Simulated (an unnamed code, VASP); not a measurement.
# Cross-check of ZrS2 between VASP and the unnamed code

One calculation is typed for both programs; each brings its own data sets. How far apart do they land? Of the first pair: The structure shown is the start of the unnamed-code relaxation below; VASP solves that cell, so the two are compared at the walk's first step.

Program: the unnamed code. Level of theory: plane waves, with VASP 6.6.1 beside it; PBE with D3(BJ). Results are calculated unless marked as measured.

### Step 1. Starting point

The structure is trigonal, space group P-3m1 (No. 164). Conventional cell: a = 3.600 Å, b = 3.600 Å, c = 5.830 Å, α = 90.00°, β = 90.00°, γ = 120.00°. Nearest to S lie 3 Zr at 2.53 Å. Nearest to Zr lie 6 S at 2.53 Å. Farther neighbours and most contacts between anions are not listed.

### Step 2. The unnamed code: relaxation, PBE with D3(BJ)

The unnamed code runs on its default PAW (the set named soft_2) files.

The two programs are compared at the cell with which this relaxation starts, whose forces are those of its first step.

The input, input.yaml:

```yaml
crystal:
  lattice:
    - [3.6, 0.0, 0.0]
    - [-1.8, 3.1176914536, 0.0]
    - [0.0, 0.0, 5.83]
  atoms:
    - { symbol: S, position: [0.3333333333, 0.6666666667, 0.0] }
    - { symbol: Zr, position: [0.0, 0.0, 0.2487135506] }
    - { symbol: S, position: [0.6666666667, 0.3333333333, 0.4974271012] }
kpoints:
  mp_grid: { grid: [8, 8, 4] }
scf:
  occupations: { method: fixed }
  max_iter: 120
hamiltonian:
  xc: pbe
  dispersion: d3bj
output: {}
relax:
  f_tol: 0.01
  max_steps: 40
  cell: { fix: [a, b, angles] }
```

Started as:

```bash
$ dft run input.yaml --threads 4 --pin off --max-ram 10240MiB --backend cpu --events-out ev --progress --plain --runs-dir out
```

Numbers of over 12 decimals in the logs are rounded to 6 here.

Output:

```text
Engine: dft, x86_64-unknown-linux-gnu
Pseudopotentials: kind: paw
Pseudopotential: S, paw, valence charge 6, recommended cutoff 420 eV (normal), S.paw
Pseudopotential: Zr, paw, valence charge 12, recommended cutoff 420 eV (normal), Zr.paw
Functional definition: PBE
  parameter kappa = 0.804
  parameter beta = 0.066725
  exchange = pbe_x(kappa = kappa, mu = beta*pi^2/3)
  correlation = pbe_c(beta = beta)
Crystal: 3 atoms, lattice volume = 65.434 Å³
Basis set: ecut = 420 eV, 1267 PW (Γ), exchange–correlation on 50×50×80 points (8 copies of the dense FFT grid, shifted against one another)
Bands: 16, of which v1, the nominal top of the filled ones, is band 12 counted from 1 (11 counted from 0)
Symmetry: 12 space group operations
Space group: P-3m1 (ITA 164), of the structure as read, at distance tolerance 4.0e-5 Å
k-points: 35 of 256
Non-local potential: S, projectors of the file, l = 0: 2, l = 1: 2, l = 2: 2
Non-local potential: Zr, projectors of the file, l = 0: 3, l = 1: 2, l = 2: 2, l = 3: 2
PAW form: soft (Blöchl's): semilocal exchange-correlation on the pseudo side does not see the compensation charge
PAW one-centre angular grid: S, 110 points (default); XC on 64 Gauss nodes
PAW one-centre angular grid: Zr, 590 points (default); XC on 64 Gauss nodes
Initial density: superposition of atomic densities (neutral atoms: chi_scale 0, normalization atom), corrected by the library's trained network
Initial wavefunctions: pseudopotential atomic-orbital guess
Functional: x = pbe(κ = 0.804, μ = 0.219515), c = pbe(β = 0.066725)
SCF iter   1: F=—  HF=-5993.648690 eV  |F-HF|=—  |Δ(HF+E_count)|=         —  Δρ=1.36e-3  dr2=1.79e-3  ethr=1.77e-3  ⟨swp⟩=4.9  Hψ=2760  notcnv=0  defer=59
preconditioner: auto → Resta (q_TF=auto, 2.308 Å⁻¹)  ε∞=6.3  [insulator: Δε(μ)=0.797 eV  Ē_g=7.985 eV  n_scr=22 (ndim 8)  ℏωp=18.4 eV  f_vac=0.013  ε∞_Penn≈6.3]
SCF iter   2: F=—  HF=-5993.647617 eV  |F-HF|=—  |Δ(HF+E_count)|=   1.07e-3  Δρ=7.06e-4  dr2=3.72e-4  ethr=7.47e-6  ⟨swp⟩=2.2  Hψ=1231  notcnv=0  defer=70
SCF iter   3: F=—  HF=-5993.647818 eV  |F-HF|=—  |Δ(HF+E_count)|=   2.01e-4  Δρ=1.52e-4  dr2=1.28e-5  ethr=1.55e-6  ⟨swp⟩=2.0  Hψ=816  notcnv=0  defer=68
SCF iter   4: F=—  HF=-5993.647917 eV  |F-HF|=—  |Δ(HF+E_count)|=   9.86e-5  Δρ=4.49e-5  dr2=1.86e-6  ethr=5.35e-8  ⟨swp⟩=2.0  Hψ=823  notcnv=0
SCF iter   5: F=—  HF=-5993.647918 eV  |F-HF|=—  |Δ(HF+E_count)|=   1.28e-6  Δρ=1.07e-5  dr2=1.41e-7  ethr=7.75e-9  ⟨swp⟩=2.0  Hψ=784  notcnv=0
SCF iter   6: F=-5993.647918 eV  HF=-5993.647918 eV  |F-HF|=1.23e-8  |Δ(HF+E_count)|=   1.12e-7  Δρ=4.45e-6  dr2=2.86e-8  ethr=4.17e-10  ⟨swp⟩=4.1  Hψ=1940  notcnv=0
SCF 1 converged in 6 iterations: F = -5993.647918 eV  dr2 = 2.86e-8
  greatest PAW one-centre occupation: 0.995 electrons in one spin orbital (limit 2), on the Zr atom at site 1 (counted from 0), in its partial waves of l = 0
relax step   1: F+E_penalty+E_count = -5993.64791818 eV  Δ(F+E_penalty+E_count) = +0.000e0 eV  max|allowed force component| = 3.696e-1 eV/Å  Δτ_max = 0.0000 Å  P = +2.559 GPa  Ω = 65.434 Å³  fix = [a, b, alpha, beta, gamma]  reactions: a +2.999, b +2.999 GPa  (6 SCF iters, dr2 threshold 1.00e-7 eV, accepted)
[...]
relax step   2: F+E_penalty+E_count = -5993.64625370 eV  Δ(F+E_penalty+E_count) = +1.664e-3 eV  max|allowed force component| = 4.224e-1 eV/Å  Δτ_max = 0.0929 Å  P = -0.695 GPa  Ω = 63.987 Å³  energy of the carried Pulay correction = +1.673e-4 eV  fix = [a, b, alpha, beta, gamma]  (6 SCF iters, dr2 threshold 3.00e-7 eV, rejected (line search))
[...]
relax step   3: F+E_penalty+E_count = -5993.66086490 eV  Δ(F+E_penalty+E_count) = -1.295e-2 eV  max|allowed force component| = 5.198e-4 eV/Å  Δτ_max = 0.0443 Å  P = +0.999 GPa  Ω = 64.693 Å³  energy of the carried Pulay correction = +8.527e-5 eV  fix = [a, b, alpha, beta, gamma]  reactions: a +1.595, b +1.595 GPa  (8 SCF iters, accepted)
[...]
relax step   4: F+E_penalty+E_count = -5993.66104643 eV  Δ(F+E_penalty+E_count) = -1.815e-4 eV  max|allowed force component| = 3.100e-3 eV/Å  Δτ_max = 0.0048 Å  P = +1.065 GPa  Ω = 64.460 Å³  energy of the carried Pulay correction = +1.122e-4 eV  fix = [a, b, alpha, beta, gamma]  reactions: a +1.619, b +1.619 GPa  (5 SCF iters, dr2 threshold 9.24e-8 eV, accepted)
[...]
relax step   5: F+E_penalty+E_count = -5993.66095387 eV  Δ(F+E_penalty+E_count) = +9.256e-5 eV  max|allowed force component| = 3.024e-3 eV/Å  Δτ_max = 0.0000 Å  P = +1.063 GPa  Ω = 64.460 Å³  fix = [a, b, alpha, beta, gamma]  reactions: a +1.618, b +1.618 GPa  stress off target by 4.59e-2 GPa on what of the cell is left free  SCF on the basis re-selected at this cell (its energy is not comparable with the rows above)  (5 SCF iters)
basis re-selected at this cell: Δ(F+E_penalty+E_count) = +9.256e-5 eV, ΔP = -0.002 GPa vs the last step (what re-selecting the basis moved, of the pressure what is left beyond the Pulay correction that the steps carried, after the strain that the cell walked since its last selection, with what the two solves' SCF thresholds leave and, on support functions, any second-order correction that the steps lacked; it is no m [...]
SCF converged after 5 iterations
Free energy (F): -5993.660954 eV
Harris-Foulkes:  -5993.660954 eV  (|F-HF|=2.09e-11)
Internal energy: -5993.660954 eV  (E = F + TS)
E sigma→0 (E₀):  -5993.660954 eV
Fermi energy:    7.962072 eV
--- Per-component energies (eV) ---
  E_band       = -147.605641
  E_kinetic    = 548.456395
  E_local      = -1215.392663  (includes V_loc(G=0)·N_el)
  E_nonlocal   = 134.773520
  E_hartree    = 420.878947
  E_xc         = -357.540276
  E_vxc        = -367.893036  (∫ρ·V_xc dr)
  E_paw        = -4153.927005  (= ΣΔE_a)
  E_vpaw       = -89.307651  (= ΣTr[D̂ρ^β])
  E_aug_tail   = 0.000027  (compensation charges beyond the density's cutoff)
  E_ewald      = -1369.801865
  E_disp       = -1.108033  (pairwise vdW)
  E_smearing   = -0.000000  (= −TS)
  E_closure    = 0.000000  (closes the sum)
  Σ components = -5993.660954   (vs F -5993.660954, Δ=0.00e0)
--- Forces (eV/Å), atoms counted from 1 ---
  atom   1  S      0.00000000     0.00000000     0.00302441
  atom   2  Zr     0.00000000    -0.00000000     0.00000000
  atom   3  S     -0.00000000    -0.00000000    -0.00302441
  max |Σ_I F_I| component: 4.59e-31 eV/Å
--- Stress (GPa, compression-positive) ---
        1.618126       0.000000      -0.000000
        0.000000       1.618126      -0.000000
       -0.000000      -0.000000      -0.045855
  P = ⅓ Tr σ = 1.0635 GPa (10.635 kbar)
--- Relaxed structure (4 steps of the walk, 3 accepted, 1 SCFs on fresh bases) ---
  F+E_penalty+E_count = -5993.66095387 eV   max|allowed force component| = 3.024e-3 eV/Å   (the final SCF, on the basis selected at the relaxed cell)
  cell:  # Å, volume = 64.4601 Å³
    - [3.600000, 0, 0]
    - [-1.800000, 3.117691, 0]
    - [0, 0, 5.743221]
  atoms:
    - { symbol: S, position: [0.333333, 0.666667, -0.00843177] }
    - { symbol: Zr, position: [0, 0, 0.248714] }
    - { symbol: S, position: [0.666667, 0.333333, 0.505859] }
```

The job ended after 1.4 s (4 threads of AMD EPYC 9R45 (Zen 5), shared host; peak memory 0.42 GiB).

The column dr2 measures how far the density is from self-consistency, as an energy; F and HF (Harris–Foulkes) agree once it is small.

### Step 3. VASP: single point, PBE with D3(BJ), start cell, pair 1

The same cell, functional and mesh now go to VASP, with its own data sets.

Lines of VASP's logs that name or quote its potential files are left out.

The input, INCAR:

```
SYSTEM = ZrS2
PREC = Accurate
ENCUT = 400
EDIFF = 1E-06
NELM = 120
ISMEAR = 0
SIGMA = 0.01
LREAL = .FALSE.
ALGO = Normal
GGA = PE
IVDW = 12
NBANDS = 18
LASPH = .TRUE.
LORBIT = 11
LWAVE = .FALSE.
LCHARG = .FALSE.
ISIF = 2
GGA_COMPAT = .FALSE.
EFERMI = MIDGAP
```

The input, POSCAR:

```
ZrS2
1.0
    3.6000000000      0.0000000000      0.0000000000
   -1.8000000000      3.1176910000      0.0000000000
    0.0000000000      0.0000000000      5.8300000000
S Zr
2 1
Direct
    0.3333333868      0.6666667736      0.0000000000
    0.6666666132      0.3333332264      0.4974271012
    0.0000000000      0.0000000000      0.2487135506
```

The input, KPOINTS:

```
Automatic mesh
0
Gamma
8 8 4
0 0 0
```

The projector-augmented-wave data sets are S and Zr_sv (PBE family, release 64).

Started as:

```bash
$ mpirun -np 1 vasp_std
```

Output:

```text
[banner, memory and clock lines left out]
running    1 mpi-ranks, on    1 nodes
 distrk:  each k-point on    1 cores,    1 groups
 distr:  one band on    1 cores,    1 groups

 POSCAR found type information on POSCAR S Zr
 POSCAR found :  2 types and       3 ions
 LDA part: xc-table for (Slater+PW92), standard interpolation
 POSCAR, INCAR and KPOINTS ok, starting setup
 FFT: planning ... GRIDC
 FFT: planning ... GRID_SOFT
 FFT: planning ... GRID
 WAVECAR not read
 entering main loop
       N       E                     dE             d eps       ncg     rms          rms(c)
DAV:   1     0.145896529413E+03    0.14590E+03   -0.10754E+04  1260   0.101E+03
DAV:   2    -0.130579894295E+02   -0.15895E+03   -0.15639E+03  1622   0.276E+02
DAV:   3    -0.230616257880E+02   -0.10004E+02   -0.99689E+01  2180   0.583E+01
DAV:   4    -0.232981135435E+02   -0.23649E+00   -0.23629E+00  1750   0.854E+00
DAV:   5    -0.233082788967E+02   -0.10165E-01   -0.10164E-01  1922   0.133E+00    0.174E+01
DAV:   6    -0.214001770428E+02    0.19081E+01   -0.61474E+00  1398   0.143E+01    0.839E+00
DAV:   7    -0.213391805698E+02    0.60996E-01   -0.60521E-01  1922   0.429E+00    0.399E+00
DAV:   8    -0.213466515252E+02   -0.74710E-02   -0.79678E-02  1512   0.177E+00    0.797E-01
DAV:   9    -0.213464497087E+02    0.20182E-03   -0.10757E-02  1544   0.666E-01    0.496E-01
DAV:  10    -0.213467281719E+02   -0.27846E-03   -0.22819E-03  1606   0.342E-01    0.283E-01
DAV:  11    -0.213466579142E+02    0.70258E-04   -0.23341E-04  1586   0.113E-01    0.528E-02
DAV:  12    -0.213466828615E+02   -0.24947E-04   -0.84030E-05  1440   0.565E-02    0.359E-02
DAV:  13    -0.213466809607E+02    0.19008E-05   -0.68311E-06  1562   0.140E-02    0.138E-02
DAV:  14    -0.213466810821E+02   -0.12137E-06   -0.11012E-06  1282   0.559E-03
   1 F= -.22434818E+02 E0= -.22434818E+02  d E =0.000000E+00
```

OUTCAR, selected parts (step 3):

```text
ion  position               nearest neighbor table
   1  0.333  0.667  0.000-   3 2.53   3 2.53   3 2.53
   2  0.667  0.333  0.497-   3 2.53   3 2.53   3 2.53
   3  0.000  0.000  0.249-   2 2.53   1 2.53   2 2.53   1 2.53   2 2.53   1 2.53

  LATTYP: Found a hexagonal cell.
 ALAT       =     3.6000000000
 C/A-ratio  =     1.6194444444

 Subroutine GETGRP returns: Found 12 space group operations
 (whereof  6 operations were pure point group operations)

The static configuration has the point symmetry C_3v.
 The point group associated with its full space group is D_3d.

 Found     35 irreducible k-points:

   k-points           NKPTS =     35   k-points in BZ     NKDIM =     35   number of bands    NBANDS=     18

   dimension x,y,z NGX =    24 NGY =   24 NGZ =   40
   dimension x,y,z NGXF=    48 NGYF=   48 NGZF=   80

   ENCUT  =  400.0 eV  29.40 Ry    5.42 a.u.   5.87  5.87  9.51*2*pi/ulx,y,z

   NELECT =      24.0000    total number of electrons

 k-points in reciprocal lattice and weights: Automatic mesh
   0.00000000  0.00000000  0.00000000       0.004
   0.12500000  0.00000000  0.00000000       0.023
   0.25000000  0.00000000  0.00000000       0.023
   0.37500000  0.00000000  0.00000000       0.023
   0.50000000  0.00000000  0.00000000       0.012
   0.12500000  0.12500000  0.00000000       0.023
   0.25000000  0.12500000  0.00000000       0.047
   0.37500000  0.12500000  0.00000000       0.047
   0.25000000  0.25000000  0.00000000       0.023
[...]
0.25000000  0.25000000  0.50000000       0.023
   0.37500000  0.25000000  0.50000000       0.023

 average (electrostatic) potential at core
       1 -85.4583       2 -85.4583       3 -78.7069

 E-fermi :   5.4723

 k-point     1 :       0.0000    0.0000    0.0000
  band No.  band energies     occupation
    ...
      8       2.2176      2.00000
      9       2.2176      2.00000
     10       5.0123      2.00000
     11       5.0123      2.00000
     12       5.0717      2.00000
     13       6.6681      0.00000
     14       6.6681      0.00000
     15       7.3713      0.00000
     16      10.0673      0.00000
     17      10.0673      0.00000
    ...

 k-point     2 :       0.1250    0.0000    0.0000
  band No.  band energies     occupation
    ...
      8       2.0485      2.00000
      9       2.3172      2.00000
     10       4.0122      2.00000
     11       4.5784      2.00000
     12       5.0694      2.00000
     13       6.7318      0.00000
     14       7.1725      0.00000
     15       7.5692      0.00000
     16       9.7423      0.00000
     17      10.0491      0.00000
    ...

 k-point     3 :       0.2500    0.0000    0.0000
  band No.  band energies     occupation
    ...
      8       1.8753      2.00000
      9       2.4624      2.00000
     10       2.5012      2.00000
     11       4.0381      2.00000
     12       4.5649      2.00000
     13       6.4665      0.00000
     14       7.8569      0.00000
     15       8.1051      0.00000
     16      10.1786      0.00000
     17      10.2816      0.00000
    ...

 Edisp (eV)   -1.08814

  Total       1.19407     1.19407     0.67491    -0.00000     0.00000     0.00000
  in kB      29.23717    29.23716    16.52532    -0.00000     0.00000     0.00000
  external pressure =       25.00 kB  Pullay stress =        0.00 kB

  energy-cutoff  :      400.00
  volume of cell :       65.43
      direct lattice vectors                 reciprocal lattice vectors
     3.600000000  0.000000000  0.000000000     0.277777778  0.160375098  0.000000000
    -1.800000000  3.117691000  0.000000000     0.000000000  0.320750196  0.000000000
     0.000000000  0.000000000  5.830000000     0.000000000  0.000000000  0.171526587

 POSITION                                       TOTAL-FORCE (eV/Angst)
 -----------------------------------------------------------------------------------
      0.00000      2.07846      0.00000         0.000000     -0.000000     -0.379298
      1.80000      1.03923      2.90000         0.000000      0.000000      0.379298
      0.00000      0.00000      1.45000        -0.000000      0.000000     -0.000000
 -----------------------------------------------------------------------------------
    total drift:                                0.000000      0.000000     -0.000002

  FREE ENERGIE OF THE ION-ELECTRON SYSTEM (eV)
  ---------------------------------------------------
  free  energy   TOTEN  =       -22.4348181749 eV

  energy  without entropy=      -22.4348181749  energy(sigma->0) =      -22.43481817

 total charge
# of ion       s       p       d       tot
------------------------------------------
    1        1.347   2.426   0.000   3.773
    2        1.347   2.426   0.000   3.773
    3        2.177   6.032   1.489   9.698
--------------------------------------------------
tot          4.871  10.884   1.489  17.244

[... 3 further parts left out ...]
```

The run ends at a pressure of 2.50 GPa, with forces up to 0.38 eV/Å.

### Step 4. Differences

Known differences besides the potentials themselves: fixed occupations in the unnamed code, narrow Gaussian smearing in VASP; the cutoff is 420 eV in the unnamed code and 400 eV in VASP. Total energies have different zeros and are not compared.

Forces (eV/Å; atoms numbered as in POSCAR):

| atom | unnamed code x, y, z | VASP x, y, z |
| --- | --- | --- |
| S1 | 0.000, 0.000, -0.370 | 0.000, 0.000, -0.379 |
| S2 | 0.000, 0.000, 0.370 | 0.000, 0.000, 0.379 |
| Zr3 | 0.000, 0.000, 0.000 | 0.000, 0.000, 0.000 |

The forces differ by 4.6 meV/Å r.m.s., which is 2.6 % of the r.m.s. force of 0.179 eV/Å (both taken over all components).

### Step 5. The unnamed code: relaxation, PBE with D3(BJ)

This run makes the geometry at which the two programs are then compared. The cell compared in this pair holds 64.46 Å³, against 65.43 Å³ for the pair before.

The structure compared here is the end of the unnamed-code relaxation.

This is the run of step 2 again, met here at its other cell.

### Step 6. VASP: single point, PBE with D3(BJ), cell relaxed in part, pair 2

The same cell, functional and mesh now go to VASP, with its own data sets.

INCAR, as its differences from that of step 3:

```diff
@@ -2,3 +2,3 @@
 PREC = Accurate
-ENCUT = 400
+ENCUT = 500
 EDIFF = 1E-06
```

The input, POSCAR:

```
ZrS2
1.0
    3.6000000000      0.0000000000      0.0000000000
   -1.8000000000      3.1176914536      0.0000000000
    0.0000000000      0.0000000000      5.7432213117
S Zr
2 1
Direct
    0.3333333333      0.6666666667      0.9915682328
    0.6666666667      0.3333333333      0.5058588684
    0.0000000000      0.0000000000      0.2487135506
```

KPOINTS is that of step 3.

Started as:

```bash
$ mpirun -np 1 vasp_std
```

Output:

```text
[... set-up lines as in an earlier step ...]
 entering main loop
       N       E                     dE             d eps       ncg     rms          rms(c)
DAV:   1     0.163891919532E+03    0.16389E+03   -0.11826E+04  1260   0.119E+03
DAV:   2    -0.119757244073E+02   -0.17587E+03   -0.17237E+03  1594   0.298E+02
DAV:   3    -0.230339524316E+02   -0.11058E+02   -0.11016E+02  2154   0.635E+01
DAV:   4    -0.233056804511E+02   -0.27173E+00   -0.27148E+00  1738   0.949E+00
[...]
DAV:  12    -0.213413753799E+02   -0.26372E-04   -0.80351E-05  1478   0.581E-02    0.358E-02
DAV:  13    -0.213413724392E+02    0.29406E-05   -0.70396E-06  1520   0.142E-02    0.133E-02
DAV:  14    -0.213413725141E+02   -0.74848E-07   -0.61773E-07   930   0.455E-03
   1 F= -.22449122E+02 E0= -.22449122E+02  d E =0.000000E+00
```

Parts of OUTCAR (step 6):

```text
 Edisp (eV)   -1.10775

  Total       0.63199     0.63199    -0.01924    -0.00000     0.00000     0.00000
  in kB      15.70833    15.70833    -0.47812    -0.00000     0.00000     0.00000
  external pressure =       10.31 kB  Pullay stress =        0.00 kB

 POSITION                                       TOTAL-FORCE (eV/Angst)
 -----------------------------------------------------------------------------------
     -0.00000      2.07846      5.69480        -0.000000      0.000000     -0.003584
      1.80000      1.03923      2.90526         0.000000     -0.000000      0.003584
      0.00000      0.00000      1.42842         0.000000      0.000000      0.000000
 -----------------------------------------------------------------------------------
    total drift:                               -0.000000     -0.000000      0.000003

  FREE ENERGIE OF THE ION-ELECTRON SYSTEM (eV)
  ---------------------------------------------------
  free  energy   TOTEN  =       -22.4491221131 eV

  energy  without entropy=      -22.4491221131  energy(sigma->0) =      -22.44912211

[... 1 part as in an earlier step ...]

[... 2 further parts left out ...]
[key lines of the parts left out:]
E-fermi :   5.6985
```

The run ends at a pressure of 1.03 GPa, with forces up to 0.0036 eV/Å.

### Step 7. Side by side

What differs besides the data sets and the points named for the pairs above, as far as they apply: the cutoff is 420 eV in the unnamed code and 500 eV in VASP; the unnamed code's pressure holds a Pulay correction, VASP's none. Total energies have different zeros and are not compared.

Compared:

| quantity | unnamed code | VASP | difference |
| --- | --- | --- | --- |
| pressure (GPa) | 1.06 | 1.03 | +0.03 |
| gap on the k mesh (eV) | 0.602 | 0.606 | -0.004 |

The largest component of a force difference here is 7 meV/Å. A gap on the mesh is an upper bound, since the band edges may lie between its points.

### Step 8. Outcome

```json
{
 "r.m.s. force difference (single point, PBE with D3(BJ), start cell, pair 1)": "4.6 meV/Å",
 "difference in gap on the k mesh (single point, PBE with D3(BJ), cell relaxed in part, pair 2)": "-0.0042 eV"
}
```

The r.m.s. force difference is 4.6 meV/Å (single point, PBE with D3(BJ), start cell, pair 1), within the 12 meV/Å picked in this series as the mark of a large difference. How closely two codes agree says nothing of how well the functional describes the real material.

[Lines on the potential files, build, host, timing and source positions are cut from VASP's logs without a mark.]

[Logs are printed without paths, hosts, clocks, repeated set-up lines and the standing remarks that a program may print on its own settings, such as how far it seeks lower states.]

[Hosts, paths, dates, database ids (printed as entryN), source tags and the programs' standing remarks are cut or masked in the printed files.]

[VASP runs that did not converge can be left out without a line of their own.]
